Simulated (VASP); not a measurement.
Method: r2SCAN meta-GGA, VASP's PBE PAW potentials (set 64) (plane waves; VASP).

The input files of a VASP run:

POSCAR:
```
C
1
    2.4580426683     0.0000000000    -0.0000000000
   -1.2290213342     2.1287277924     0.0000000000
    0.0000000000     0.0000000000    16.0776494813
C
2
Direct
  0.0000000000   0.0000000000   0.5000000000
  0.6666670000   0.3333330000   0.5000000000
```

KPOINTS:
```
Automatic mesh
0
Gamma
14 14 1
0 0 0
```

INCAR:
```
SYSTEM = C
PREC = Accurate
ENCUT = 520
EDIFF = 1E-7
NELM = 100
ALGO = Normal
LREAL = .FALSE.
LASPH = .TRUE.
ISMEAR = -5
METAGGA = R2SCAN
LMIXTAU = .TRUE.
LWAVE = .FALSE.
LCHARG = .FALSE.
LORBIT = 11
NEDOS = 601
ISIF = 2
```

### KPOINTS_OPT
```
k-points along high-symmetry lines
20
Line-mode
Reciprocal
  0.000000   0.000000   0.000000 ! GAMMA
  0.500000   0.000000   0.000000 ! M

  0.500000   0.000000   0.000000 ! M
  0.333333   0.333333   0.000000 ! K

  0.333333   0.333333   0.000000 ! K
  0.000000   0.000000   0.000000 ! GAMMA
```

POTCAR, in this order: C (PBE.64 set). Program: vasp_std.

Output

### OSZICAR
```
       N       E                     dE             d eps       ncg     rms          rms(c)
DAV:   1     0.509385258213E+02    0.50939E+02   -0.35929E+03   400   0.742E+02
DAV:   2    -0.191118629278E+02   -0.70050E+02   -0.61228E+02   528   0.138E+02
DAV:   3    -0.228194051048E+02   -0.37075E+01   -0.37075E+01   616   0.491E+01
DAV:   4    -0.228315728228E+02   -0.12168E-01   -0.12168E-01   568   0.300E+00
DAV:   5    -0.228316127112E+02   -0.39888E-04   -0.39888E-04   624   0.148E-01    0.585E+00
DAV:   6    -0.212772139595E+02    0.15544E+01   -0.10343E+00   448   0.776E+00    0.430E+00
DAV:   7    -0.195973985281E+02    0.16798E+01   -0.27598E-01   664   0.460E+00    0.107E+00
DAV:   8    -0.205378786650E+02   -0.94048E+00   -0.57883E-01   432   0.590E+00    0.107E+00
DAV:   9    -0.203052398702E+02    0.23264E+00   -0.44875E-02   600   0.212E+00    0.344E-01
DAV:  10    -0.199105757261E+02    0.39466E+00   -0.69839E-02   512   0.274E+00    0.138E-01
DAV:  11    -0.200180396866E+02   -0.10746E+00   -0.22404E-02   400   0.170E+00    0.810E-02
DAV:  12    -0.198444993200E+02    0.17354E+00   -0.24450E-02   520   0.194E+00    0.902E-02
DAV:  13    -0.197972270071E+02    0.47272E-01   -0.30362E-02   448   0.148E+00    0.166E-01
DAV:  14    -0.197998466802E+02   -0.26197E-02   -0.27527E-04   560   0.164E-01    0.166E-01
DAV:  15    -0.197802616768E+02    0.19585E-01   -0.58094E-04   480   0.267E-01    0.126E-01
DAV:  16    -0.198329212315E+02   -0.52660E-01   -0.19854E-02   504   0.125E+00    0.208E-01
DAV:  17    -0.198348811613E+02   -0.19599E-02   -0.27138E-04   552   0.183E-01    0.171E-01
DAV:  18    -0.198417670810E+02   -0.68859E-02   -0.18235E-03   440   0.510E-01    0.986E-02
DAV:  19    -0.198411742694E+02    0.59281E-03   -0.77989E-04   448   0.282E-01    0.434E-02
DAV:  20    -0.198394024560E+02    0.17718E-02   -0.44203E-03   384   0.713E-01    0.142E-01
DAV:  21    -0.198397269368E+02   -0.32448E-03   -0.44915E-04   464   0.291E-01    0.989E-02
DAV:  22    -0.198387801248E+02    0.94681E-03   -0.15826E-04   408   0.193E-01    0.506E-02
DAV:  23    -0.198423671000E+02   -0.35870E-02   -0.38478E-04   472   0.283E-01    0.266E-02
DAV:  24    -0.198407424180E+02    0.16247E-02   -0.28583E-04   384   0.302E-01    0.168E-02
DAV:  25    -0.198410647678E+02   -0.32235E-03   -0.30650E-04   384   0.250E-01    0.112E-02
DAV:  26    -0.198428210573E+02   -0.17563E-02   -0.93532E-04   384   0.462E-01    0.682E-03
DAV:  27    -0.198429167873E+02   -0.95730E-04   -0.84684E-05   392   0.136E-01    0.740E-03
DAV:  28    -0.198428602230E+02    0.56564E-04   -0.12188E-05   400   0.612E-02    0.782E-03
DAV:  29    -0.198438418888E+02   -0.98167E-03   -0.49053E-04   384   0.221E-01    0.513E-03
DAV:  30    -0.198438453147E+02   -0.34259E-05   -0.49069E-06   528   0.254E-02    0.439E-03
DAV:  31    -0.198438721872E+02   -0.26873E-04   -0.19851E-06   416   0.140E-02    0.192E-03
DAV:  32    -0.198438814193E+02   -0.92321E-05   -0.14869E-06   432   0.168E-02    0.103E-03
DAV:  33    -0.198438894001E+02   -0.79807E-05   -0.80486E-07   456   0.943E-03    0.249E-04
DAV:  34    -0.198438894608E+02   -0.60767E-07   -0.36446E-08   464   0.280E-03
   1 F= -.19843889E+02 E0= -.19843889E+02  d E =0.000000E+00
       N       E                     dE             ncg
       N       E                     dE             ncg
       N       E                     dE             ncg
```

### OUTCAR
```
------------------------ aborting loop because EDIFF is reached ----------------------------------------
  FORCE on cell =-STRESS in cart. coord.  units (eV):
  Direction    XX          YY          ZZ          XY          YZ          ZX
  --------------------------------------------------------------------------------------
  Total       -0.0123265     -0.0123265     -0.0130621      0.0000000     -0.0000000      0.0000000
  in kB       -0.2347571     -0.2347572     -0.2487668      0.0000000     -0.0000000      0.0000000
  external PRESSURE =      -0.2394271 kB  Pullay stress =       0.0000000 kB
  volume of cell :       84.13
      direct lattice vectors                 reciprocal lattice vectors
     2.458042668  0.000000000  0.000000000     0.406827763  0.234882075  0.000000000
    -1.229021334  2.128727792  0.000000000     0.000000000  0.469764149  0.000000000
     0.000000000  0.000000000 16.077649481     0.000000000  0.000000000  0.062198147
 POSITION                                       TOTAL-FORCE (eV/Angst)
 -----------------------------------------------------------------------------------
      0.00000      0.00000      8.03882        -0.000000      0.000000      0.000000
      1.22902      0.70958      8.03882         0.000000      0.000000      0.000000
 -----------------------------------------------------------------------------------
    total drift:                               -0.000231      0.000133      0.000000
  FREE ENERGIE OF THE ION-ELECTRON SYSTEM (eV)
  ---------------------------------------------------
  free  energy   TOTEN  =       -19.8438894608 eV

  energy  without entropy=      -19.8438894608  energy(sigma->0) =      -19.84388946

 total charge

# of ion       s       p       d       tot
------------------------------------------
    1        0.878   1.786   0.000   2.664
    2        0.878   1.786   0.000   2.664
--------------------------------------------------
tot          1.756   3.571   0.000   5.328
```
(Selected blocks of OUTCAR.)

The cell holds a wide vacuum, so values per volume refer to the whole cell. For a metal the tetrahedron method with Blöchl corrections gives inexact stress and forces.

The cell is a sheet with vacuum, built from a generated structure.
